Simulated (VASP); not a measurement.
Calculation: PBEsol GGA, VASP's PBE PAW potentials (set 64) (plane waves; VASP).

The input files of a VASP run:

**KPOINTS**
```
Automatic mesh
0
gamma
  7 7 4
```

INCAR:
```
SYSTEM=CdSe
PREC=Accurate; ENCUT=400; LREAL=.FALSE.
LASPH=.TRUE.
EDIFF=1E-7; NELM=100; ALGO=Normal
LMAXMIX=4
ISMEAR=0; SIGMA=0.01
GGA=PS
ISIF=2
LWAVE=.FALSE.; LCHARG=.FALSE.
DIPOL=0.123 0.137 0.151
LCALCPOL=.TRUE.
```

**POSCAR**
```
CdSe
14.0286520
  0.3065877211   0.0000000000   0.0000000000
 -0.1532938606   0.2655127310   0.0000000000
  0.0000000000   0.0000000000   0.5000000069
Cd Se
2 2
Cart
  0.1532940139   0.0885041552   0.2282671298
 -0.0000001533   0.1770085758   0.4782671332
  0.1532940139   0.0885041552   0.4596628798
 -0.0000001533   0.1770085758   0.2096628763
```

POTCAR, in this order: Cd Se (PBE.64 set). Program: vasp_std.

What VASP printed:

### OUTCAR
```
 ion  position               nearest neighbor table
   1  0.667  0.333  0.457-   4 2.50   4 2.50   4 2.50   3 3.25
   2  0.333  0.667  0.957-   3 2.50   3 2.50   3 2.50   4 3.25
   3  0.667  0.333  0.919-   2 2.50   2 2.50   2 2.50   1 3.25
   4  0.333  0.667  0.419-   1 2.50   1 2.50   1 2.50   2 3.25
  LATTYP: Found a hexagonal cell.
 ALAT       =     4.3010124472
 C/A-ratio  =     1.6308546380
 Subroutine PRICEL returns:
 Original cell was already a primitive cell.
 Subroutine GETGRP returns: Found 12 space group operations
The static configuration has the point symmetry C_3v.
 The point group associated with its full space group is C_6v.
The dynamic configuration has the point symmetry C_3v.
 Subroutine INISYM returns: Found 12 space group operations
 Subroutine IBZKPT returns following result:
 Found     24 irreducible k-points:

 Following reciprocal coordinates:
            Coordinates               Weight
  0.000000  0.000000  0.000000      1.000000
  0.142857  0.000000  0.000000      6.000000
  0.285714  0.000000  0.000000      6.000000
  0.428571  0.000000  0.000000      6.000000
  0.142857  0.142857  0.000000      6.000000
  0.285714  0.142857  0.000000     12.000000
  0.428571  0.142857  0.000000      6.000000
  0.285714  0.285714  0.000000      6.000000
  0.000000  0.000000  0.250000      2.000000
  0.142857  0.000000  0.250000     12.000000
  0.285714  0.000000  0.250000     12.000000
  0.428571  0.000000  0.250000     12.000000
  0.142857  0.142857  0.250000     12.000000
  0.285714  0.142857  0.250000     24.000000
  0.428571  0.142857  0.250000     12.000000
  0.285714  0.285714  0.250000     12.000000
  0.000000  0.000000  0.500000      1.000000
  0.142857  0.000000  0.500000      6.000000
  0.285714  0.000000  0.500000      6.000000
  0.428571  0.000000  0.500000      6.000000
...
```

### OSZICAR
```
       N       E                     dE             d eps       ncg     rms          rms(c)
DAV:   1     0.212049146720E+03    0.21205E+03   -0.15102E+04  1064   0.120E+03
DAV:   2    -0.167734007126E+01   -0.21373E+03   -0.20944E+03  1200   0.321E+02
DAV:   3    -0.124461168950E+02   -0.10769E+02   -0.10743E+02  1236   0.736E+01
DAV:   4    -0.125309055988E+02   -0.84789E-01   -0.84762E-01  1158   0.632E+00
DAV:   5    -0.125316806916E+02   -0.77509E-03   -0.77503E-03  1236   0.547E-01    0.101E+01
DAV:   6    -0.116865376796E+02    0.84514E+00   -0.20259E+00  1348   0.159E+01    0.768E+00
DAV:   7    -0.116385589076E+02    0.47979E-01   -0.78412E-01  1164   0.514E+00    0.297E+00
DAV:   8    -0.116319278022E+02    0.66311E-02   -0.10929E-01  1140   0.390E+00    0.496E-01
DAV:   9    -0.116311272451E+02    0.80056E-03   -0.15514E-02  1170   0.169E+00    0.179E-01
DAV:  10    -0.116310706176E+02    0.56627E-04   -0.13048E-03  1200   0.447E-01    0.645E-02
DAV:  11    -0.116311661785E+02   -0.95561E-04   -0.33205E-04  1116   0.157E-01    0.327E-02
DAV:  12    -0.116311525201E+02    0.13658E-04   -0.12177E-04  1236   0.133E-01    0.129E-02
DAV:  13    -0.116311556163E+02   -0.30963E-05   -0.13429E-05  1146   0.265E-02    0.678E-03
DAV:  14    -0.116311555052E+02    0.11110E-06   -0.25270E-06  1236   0.127E-02    0.222E-03
DAV:  15    -0.116311558138E+02   -0.30853E-06   -0.58771E-07  1152   0.457E-03    0.307E-03
DAV:  16    -0.116311557155E+02    0.98284E-07   -0.23063E-07   978   0.252E-03
   1 F= -.11631156E+02 E0= -.11631156E+02  d E =-.310006E-39
```

### OUTCAR
```
------------------------ aborting loop because EDIFF is reached ----------------------------------------
  FORCE on cell =-STRESS in cart. coord.  units (eV):
  Direction    XX          YY          ZZ          XY          YZ          ZX
  --------------------------------------------------------------------------------------
  Total        4.3726688      4.3726680     -2.0123930      0.0000000     -0.0000000      0.0000000
  in kB       62.3446541     62.3446428    -28.6923052      0.0000000     -0.0000000      0.0000000
  external PRESSURE =      31.9989972 kB  Pullay stress =       0.0000000 kB
  volume of cell :      112.37
      direct lattice vectors                 reciprocal lattice vectors
     4.301012447  0.000000000  0.000000000     0.232503396  0.134235910  0.000000000
    -2.150506224  3.724785705  0.000000000     0.000000000  0.268471821  0.000000000
     0.000000000  0.000000000  7.014326097     0.000000000  0.000000000  0.142565371
 POSITION                                       TOTAL-FORCE (eV/Angst)
 -----------------------------------------------------------------------------------
      2.15051      1.24159      3.20228        -0.000000     -0.000000      0.549008
     -0.00000      2.48319      6.70944         0.000000      0.000000      0.549008
      2.15051      1.24159      6.44845        -0.000000      0.000000     -0.549008
     -0.00000      2.48319      2.94129         0.000000     -0.000000     -0.549008
 -----------------------------------------------------------------------------------
    total drift:                               -0.001043      0.000603     -0.000526
  FREE ENERGIE OF THE ION-ELECTRON SYSTEM (eV)
  ---------------------------------------------------
  free  energy   TOTEN  =       -11.6311557155 eV

  energy  without entropy=      -11.6311557155  energy(sigma->0) =      -11.63115572

            Ionic dipole moment: p[ion]=(    -8.43859   -18.37064    10.89136 ) |e| Angst

 Total electronic dipole moment: p[elc]=(    -0.00001    -0.00000    -6.00762 ) |e| Angst
```
(Selected blocks of OUTCAR.)

The structure comes from a computed database's CdSe entry (P6_3mc); how it stands against other phases isn't given here. It was relaxed first.
